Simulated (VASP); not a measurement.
# CaBeBC (P3m1) in VASP: further runs, part 2 of 2

VASP 6.6.1. The steps go on from the part before.

## 3. Relaxation of cell and atoms, PBE

Input file INCAR:

```
SYSTEM = CaBeBC
ALGO = Fast ; EDIFF = 1E-7
EDIFFG = -0.01 ; ENCUT = 900
GGA = PE ; IBRION = 2
ISIF = 3 ; ISMEAR = -1
LASPH = .TRUE. ; LCHARG = .FALSE.
LREAL = .FALSE. ; LWAVE = .FALSE.
NELM = 100 ; NSW = 60
PREC = Accurate ; SIGMA = 0.05
```

Input file KPOINTS:

```
k-points
0
G
  7 7 4
  0 0 0
```

Input file POSCAR:

```
CaBeBC
1.0
    3.3087300000      0.0000000000      0.0000000000
   -1.6543600000      2.8654400000      0.0000000000
    0.0000000000      0.0000000000      5.1304400000
Ca Be B C
1 1 1 1
Direct
    0.3333300000      0.6666700000      0.5285500000
    0.0000000000      0.0000000000      0.9787300000
    0.6666700000      0.3333300000      0.1480200000
    0.6666700000      0.3333300000      0.8683300000
```

Potentials or basis: VASP PAW PBE potentials, release 54 (Ca_pv, Be, B, C).

The run is started by

```console
> cat potpaw_PBE.54/Ca_pv/POTCAR potpaw_PBE.54/Be/POTCAR potpaw_PBE.54/B/POTCAR potpaw_PBE.54/C/POTCAR > POTCAR
> mpirun -np 1 vasp_std > vasp.out
```

It took 2.6 min on 1 thread of AMD EPYC 9R45 (Zen 5), shared host; peak memory 0.29 GiB.

It converged, with:

```
Free energy                            : -21.5854 eV
Relaxed volume                         : 12.18 Å³/atom
Relaxed cell                           : a = 3.313 Å, b = 3.313 Å, c = 5.128 Å, α = 90.00°, β = 90.00°, γ = 120.00°
Space group after relaxing (to 0.05 Å) : P3m1 (No. 156)
Energy gained by relaxing              : 0.0 meV/atom
Ionic steps                            : 4
Pressure after relaxing                : 0.0 GPa
Largest force after relaxing           : 0.007 eV/Å
Band gap on the k mesh                 : none (metal or under the smearing width)
```

Forces in eV/Å, atoms in the order of the input:
```
Ca   0.000  0.000  0.003
Be   0.000  0.000 -0.001
B    0.000  0.000  0.005
C    0.000  0.000 -0.007
```

Step by step:
```tsv
step	energy change (eV)	largest force (eV/Å)	pressure (GPa)	volume (Å³)
1	0.0000	0.0275	0.16	48.64
2	0.0000	0.0683	-0.10	48.73
3	-0.0001	0.0287	0.01	48.69
4	-0.0001	0.0072	-0.02	48.73
```

Final structure:
```
Ca Be B C
1.0
     3.31259   -0.00001    0.00000
    -1.65630    2.86878    0.00000
     0.00000    0.00000    5.12826
Ca Be B C
1 1 1 1
Cartesian
  0.0000 1.9125 2.7116
  -1.6563 2.8688 5.0183
  1.6563 0.9563 0.7596
  1.6563 0.9563 4.4524
```

Levels at points of the mesh, in eV from the Fermi level:
```tsv
k point	band 6	band 7	band 8	band 9	band 10	band 11
(0.00, 0.00, 0.00)	-3.89	-1.45	-1.45	2.42	4.45	4.46
(0.00, 0.00, 0.50)	-1.69	-1.37	-1.37	1.54	3.32	3.32
```

## 4. Relaxation of cell and atoms, rev-vdW-DF2

Input file INCAR:

```
SYSTEM = CaBeBC
PREC = Accurate ; ENCUT = 600
EDIFF = 1E-6 ; ISMEAR = -1
SIGMA = 0.05 ; LREAL = .FALSE.
LASPH = .TRUE. ; NELM = 100
ALGO = Fast ; ISIF = 3
LWAVE = .FALSE. ; LCHARG = .FALSE.
GGA = MK ; LUSE_VDW = .TRUE.
AGGAC = 0.0 ; PARAM1 = 0.1234
PARAM2 = 0.711357 ; ZAB_VDW = -1.8867
IBRION = 2 ; NSW = 60
EDIFFG = -0.005
```

Input file KPOINTS:

```
Automatic mesh
0
G
  7 7 4
  0 0 0
```

POSCAR is that of step 3.

Potentials or basis: VASP PAW PBE potentials, release 64 (Ca_sv, Be, B, C).

The run is started by

```console
> cat potpaw_PBE.64/Ca_sv/POTCAR potpaw_PBE.64/Be/POTCAR potpaw_PBE.64/B/POTCAR potpaw_PBE.64/C/POTCAR > POTCAR
> mpirun -np 1 vasp_std > vasp.out
```

Run time: 10 min. Hardware: 1 thread of Intel Xeon Platinum 8488C (Sapphire Rapids), shared host; peak memory 0.44 GiB.

It converged, with:

```yaml
Free_energy: -17.8706 eV
Relaxed_volume: 12.03 Å³/atom
Relaxed_cell: a = 3.298 Å, b = 3.298 Å, c = 5.106 Å, α = 90.00°, β = 90.00°, γ = 120.00°
Space_group_after_relaxing_to_0.05_Å: P3m1 (No. 156)
Energy_gained_by_relaxing: 0.6 meV/atom
Ionic_steps: 12
Pressure_after_relaxing: 0.0 GPa
Band_gap_on_the_k_mesh: none (metal or under the smearing width)
```

The path:
| step | energy change (eV) | largest force (eV/Å) | pressure (GPa) | volume (Å³) |
| --- | --- | --- | --- | --- |
| 1 | 0.0000 | 0.0621 | -1.08 | 48.64 |
| 2 | -0.0014 | 0.2600 | 0.44 | 48.06 |
| 3 | -0.0016 | 0.1901 | -0.02 | 48.23 |
| 4 | -0.0014 | 0.2235 | 0.17 | 47.90 |
| 5 | -0.0022 | 0.0303 | 0.06 | 48.08 |
| 6 | -0.0022 | 0.0302 | 0.06 | 48.08 |
| 7 | -0.0022 | 0.0242 | -0.01 | 48.11 |
| 8 | -0.0023 | 0.0213 | -0.10 | 48.14 |
| 9 | -0.0023 | 0.0186 | -0.04 | 48.13 |
| 10 | -0.0023 | 0.0188 | -0.04 | 48.13 |
| 11 | -0.0023 | 0.0086 | -0.02 | 48.12 |
| 12 | -0.0023 | 0.0014 | 0.00 | 48.10 |

Final structure:
```yaml
crystal:
  lattice:
    - [3.29804, 0.00000, 0.00000]
    - [-1.64902, 2.85618, 0.00000]
    - [0.00000, 0.00000, 5.10642]
  atoms:
    - { symbol: Ca, position: [0.33333, 0.66667, 0.52897] }
    - { symbol: Be, position: [0.00000, 0.00000, 0.97705] }
    - { symbol: B, position: [0.66667, 0.33333, 0.14921] }
    - { symbol: C, position: [0.66667, 0.33333, 0.86840] }
```

Levels at points of the mesh, in eV from the Fermi level:
```
           k point  band 6  band 7  band 8  band 9  band 10  band 11  band 12  band 13
(0.00, 0.00, 0.00)   -5.40   -3.90   -1.45   -1.45     2.39     4.41     4.41     4.69
(0.00, 0.00, 0.50)   -6.81   -1.68   -1.37   -1.37     1.51     3.28     3.28     4.96
```

Caveat: the PAW data sets were made with another functional, which shifts forces and pressure a little.

## 5. Relaxation of cell and atoms, LDA

Input file INCAR:

```
SYSTEM = CaBeBC
PREC = Accurate ; ENCUT = 600
EDIFF = 1E-6 ; ISMEAR = -1
SIGMA = 0.05 ; LREAL = .FALSE.
LASPH = .TRUE. ; NELM = 100
ALGO = Fast ; ISIF = 3
LWAVE = .FALSE. ; LCHARG = .FALSE.
GGA = CA ; IBRION = 2
NSW = 60 ; EDIFFG = -0.005
```

KPOINTS is that of step 4.

POSCAR is that of step 4.

Potentials or basis: VASP PAW LDA potentials, release 64 (Ca_sv, Be, B, C).

The run is started by

```console
> cat potpaw_LDA.64/Ca_sv/POTCAR potpaw_LDA.64/Be/POTCAR potpaw_LDA.64/B/POTCAR potpaw_LDA.64/C/POTCAR > POTCAR
> mpirun -np 1 vasp_std > vasp.out
```

Run time: 4.7 min. Hardware: 1 thread of Intel Xeon Platinum 8488C (Sapphire Rapids), shared host; peak memory 0.22 GiB.

Results (log left out):

* Free energy: -24.1242 eV
* Relaxed volume: 11.50 Å³/atom
* Relaxed cell: a = 3.242 Å, b = 3.242 Å, c = 5.055 Å, α = 90.00°, β = 90.00°, γ = 120.00°
* Space group after relaxing (to 0.05 Å): P3m1 (No. 156)
* Energy gained by relaxing: 12.0 meV/atom
* Ionic steps: 12
* Pressure after relaxing: 0.0 GPa
* Largest force after relaxing: 0.004 eV/Å
* Band gap on the k mesh: none (metal or under the smearing width)

Forces in eV/Å, atoms in the order of the input:
```
Ca   0.000  0.000 -0.002
Be   0.000  0.000 -0.003
B    0.000  0.000  0.004
C    0.000  0.000  0.001
```

The path:
| step | energy change (eV) | largest force (eV/Å) | pressure (GPa) | volume (Å³) |
| --- | --- | --- | --- | --- |
| 1 | 0.0000 | 0.2803 | -5.68 | 48.64 |
| 2 | -0.0008 | 2.0205 | 3.43 | 45.67 |
| 3 | -0.0308 | 0.7998 | -1.38 | 47.10 |
| 4 | -0.0349 | 0.6991 | 1.48 | 45.02 |
| 5 | -0.0477 | 0.0500 | 0.03 | 45.99 |
| 6 | -0.0477 | 0.0505 | 0.05 | 45.96 |
| 7 | -0.0479 | 0.0417 | 0.08 | 45.96 |
| 8 | -0.0481 | 0.0264 | 0.13 | 45.94 |
| 9 | -0.0481 | 0.0540 | -0.08 | 45.99 |
| 10 | -0.0481 | 0.0322 | -0.01 | 45.97 |
| 11 | -0.0481 | 0.0057 | -0.03 | 46.00 |
| 12 | -0.0481 | 0.0040 | -0.04 | 46.01 |

Final structure:
```
Ca Be B C
1.0
     3.24174    0.00000    0.00000
    -1.62087    2.80743    0.00000
     0.00000    0.00000    5.05497
Ca Be B C
1 1 1 1
Direct
  0.33333 0.66667 0.53033
  0.00000 0.00000 0.97628
  0.66667 0.33333 0.14931
  0.66667 0.33333 0.86771
```

Levels at points of the mesh, in eV from the Fermi level:
```csv
k point,band 5,band 6,band 7,band 8,band 9,band 10,band 11,band 12,band 13
"(0.00, 0.00, 0.00)",-13.04,-5.39,-3.96,-1.47,-1.47,2.34,4.50,4.50,4.76
"(0.00, 0.00, 0.50)",-12.78,-6.89,-1.64,-1.38,-1.38,1.42,3.32,3.32,5.05
```

## 6. Relaxation of cell and atoms, PBE

INCAR: that of step 5 with these lines changed.

```diff
@@ -7,3 +7,3 @@
 LWAVE = .FALSE. ; LCHARG = .FALSE.
-GGA = CA ; IBRION = 2
+GGA = PE ; IBRION = 2
 NSW = 60 ; EDIFFG = -0.005
```

KPOINTS is that of step 5.

POSCAR is that of step 5.

Potentials or basis: VASP PAW PBE potentials, release 64 (Ca_sv, Be, B, C).

The run is started by

```console
> cat potpaw_PBE.64/Ca_sv/POTCAR potpaw_PBE.64/Be/POTCAR potpaw_PBE.64/B/POTCAR potpaw_PBE.64/C/POTCAR > POTCAR
> mpirun -np 1 vasp_std > vasp.out
```

Wall time 2.5 min (1 thread of Intel Xeon Platinum 8488C (Sapphire Rapids), shared host); peak memory 0.22 GiB.

Results (log left out):

```yaml
Free_energy: -21.5610 eV
Relaxed_volume: 12.19 Å³/atom
Relaxed_cell: a = 3.312 Å, b = 3.312 Å, c = 5.134 Å, α = 90.00°, β = 90.00°, γ = 120.00°
Space_group_after_relaxing_to_0.05_Å: P3m1 (No. 156)
Energy_gained_by_relaxing: 0.0 meV/atom
Ionic_steps: 7
Pressure_after_relaxing: 0.0 GPa
Band_gap_on_the_k_mesh: none (metal or under the smearing width)
```

Forces in eV/Å, atoms in the order of the input:
```
Ca   0.000  0.000  0.002
Be   0.000  0.000 -0.002
B    0.000  0.000  0.002
C    0.000  0.000 -0.002
```

The path:
| step | energy change (eV) | largest force (eV/Å) | pressure (GPa) | volume (Å³) |
| --- | --- | --- | --- | --- |
| 1 | 0.0000 | 0.0256 | 0.24 | 48.64 |
| 2 | 0.0000 | 0.1074 | -0.12 | 48.77 |
| 3 | -0.0001 | 0.0342 | 0.10 | 48.70 |
| 4 | -0.0001 | 0.0050 | -0.06 | 48.81 |
| 5 | -0.0001 | 0.0113 | -0.04 | 48.79 |
| 6 | -0.0001 | 0.0255 | 0.05 | 48.76 |
| 7 | -0.0001 | 0.0025 | 0.00 | 48.78 |

Final structure:
```
CELL_PARAMETERS angstrom
3.31220 0.00000 0.00000
-1.65609 2.86845 0.00000
0.00000 0.00000 5.13408
ATOMIC_POSITIONS crystal
Ca 0.33333 0.66667 0.52862
Be 0.00000 0.00000 0.97864
B 0.66667 0.33333 0.14801
C 0.66667 0.33333 0.86836
```

Levels at points of the mesh, in eV from the Fermi level:
| k point | band 5 | band 6 | band 7 | band 8 | band 9 | band 10 | band 11 | band 12 | band 13 |
| --- | --- | --- | --- | --- | --- | --- | --- | --- | --- |
| (0.00, 0.00, 0.00) | -12.94 | -5.43 | -3.89 | -1.45 | -1.45 | 2.40 | 4.43 | 4.43 | 4.69 |
| (0.00, 0.00, 0.50) | -12.73 | -6.80 | -1.69 | -1.37 | -1.37 | 1.52 | 3.31 | 3.31 | 4.95 |

## 7. Overview

```csv
level,potentials or basis,cutoff (eV),gap on the mesh (eV),pressure (GPa),relaxed volume (Å³/atom)
PBE,"VASP PAW PBE potentials, release 54 (Ca_sv, Be, B, C)",900,none,0.0,12.20
PBE,"VASP PAW PBE potentials, release 54 (Ca_pv, Be, B, C)",900,none,0.0,12.18
rev-vdW-DF2,"VASP PAW PBE potentials, release 64 (Ca_sv, Be, B, C)",600,none,0.0,12.03
LDA,"VASP PAW LDA potentials, release 64 (Ca_sv, Be, B, C)",600,none,0.0,11.50
PBE,"VASP PAW PBE potentials, release 64 (Ca_sv, Be, B, C)",600,none,0.0,12.19
```

Alike in all rows: task relaxation of cell and atoms; no spin polarisation; cell relaxed; k mesh 7 × 7 × 4; smearing fermi-dirac 0.05 eV.

Caveats: the PAW data sets were made with another functional, which shifts forces and pressure a little (some runs).

Absolute energies hang on the potentials; compare differences alone.
